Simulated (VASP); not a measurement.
These are PBEsol GGA, VASP's PBE PAW potentials (set 64) (plane waves; VASP) values and carry that method's errors.

Gaps are without spin-orbit coupling.

```json
{
 "volume_per_atom": "17.54 Å³/atom",
 "band gap (over mesh and band path)": "2.81 eV",
 "smallest direct gap (over mesh and band path)": "3.36 eV"
}
```

### Question
Which relaxed crystal gives these values?
A. Ag2S, P2_1/m (11)
B. TlBr, Pm-3m (221)
C. Li2Se, Fm-3m (225)
D. CuRhO2, R-3m (166)

### Answer
C, Li2Se, Fm-3m (225)
